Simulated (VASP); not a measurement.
VASP runs on Hf3N4 (space group I-43d) share one base input (PBE GGA, plane waves, VASP's PBE PAW potentials (set 64)) and change the settings named in each case.

### INCAR
```
ALGO  =  Normal
EDIFF  =  1E-6
ENCUT  =  400
GGA  =  PE
ISIF  =  2
ISMEAR  =  -1
LASPH  =  .TRUE.
LCHARG  =  .FALSE.
LMAXMIX  =  6
LREAL  =  Auto
LWAVE  =  .FALSE.
NELM  =  100
PREC  =  Accurate
SIGMA  =  0.05
SYSTEM  =  Hf3N4
```

POSCAR:
```
Hf3N4
1.0
 -3.3417700000   3.3417700000   3.3417700000
  3.3417700000  -3.3417700000   3.3417700000
  3.3417700000   3.3417700000  -3.3417700000
Hf N
6 8
Cart
 -1.6708850000   2.5063275000   3.3417700000
  0.8354425000   3.3417700000   1.6708850000
  1.6708850000   0.8354425000   3.3417700000
  2.5063275000   3.3417700000  -1.6708850000
  3.3417700000  -1.6708850000   2.5063275000
  3.3417700000   1.6708850000   0.8354425000
  0.4466609782   3.7884309782  -0.4466609782
  2.1175459782   1.2242240218  -1.2242240218
  2.8951090218   2.8951090218   2.8951090218
  1.2242240218  -1.2242240218   2.1175459782
  3.7884309782  -0.4466609782   0.4466609782
 -1.2242240218   2.1175459782   1.2242240218
 -0.4466609782   0.4466609782   3.7884309782
  1.2242240218   1.2242240218   1.2242240218
```

File KPOINTS:
```
Automatic
0
Gamma
5 5 5
```

POTCAR, in this order: Hf_pv N (PBE.64 set). Program: vasp_std.

| change | E(σ→0) (eV/atom) | pressure (GPa) | largest force (eV/Å) | −TS (eV) |
|---|---|---|---|---|
| base run | -10.6150 | -0.43 | 0.084 | 0.0000 |
| EDIFF = 1E-09, ENCUT = 560, KPOINTS 7×7×7 Γ-centred mesh | -10.6148 | (withheld) | 0.076 | 0.0000 |
| EDIFF = 1E-04, ENCUT = 280, ISMEAR = 0, SIGMA = 0.136, KPOINTS 8×8×8 Γ-centred mesh shifted by (0.5, 0.5, 0.5) | -10.6017 | -26.80 | 0.076 | 0.0000 |
| ENCUT = 280, KPOINTS 4×4×4 Γ-centred mesh | -10.6070 | -26.60 | 0.078 | 0.0000 |
| ENCUT = 200, GGA removed, SIGMA = 0.5, KPOINTS 8×8×8 Γ-centred mesh, POTCAR Hf_pv N (LDA.64 set) | -11.5206 | -101.17 | 0.053 | -1.5151 |
| ENCUT = 320, ISMEAR = 1, SIGMA = 0.2, KPOINTS 6×6×6 Γ-centred mesh shifted by (0.5, 0.5, 0.5) | -10.6085 | -13.52 | 0.042 | 0.0021 |

Task: Some entries are withheld; supply them.

Result: 
- EDIFF = 1E-09, ENCUT = 560, KPOINTS 7×7×7 Γ-centred mesh, pressure (GPa): 3.40

Energies of different potentials or functionals have different zeros.  Unless said otherwise, spin-orbit coupling is left out, though it shifts the bands of the heavy elements here. At 400 eV the pressure can carry a Pulay error.

Left out are runs that ran out of time, are held back, or changed the cell or the kind of run, fixed moments of cells without a moment, rows past the twelfth, gaps on odd meshes, pressures of charged cells and columns that move by less than the noise.

The structure comes from a computed database's Hf3N4 entry. The cell was not relaxed at this level, forces remain on its atoms, its lattice was scaled by up to 2.5 %.
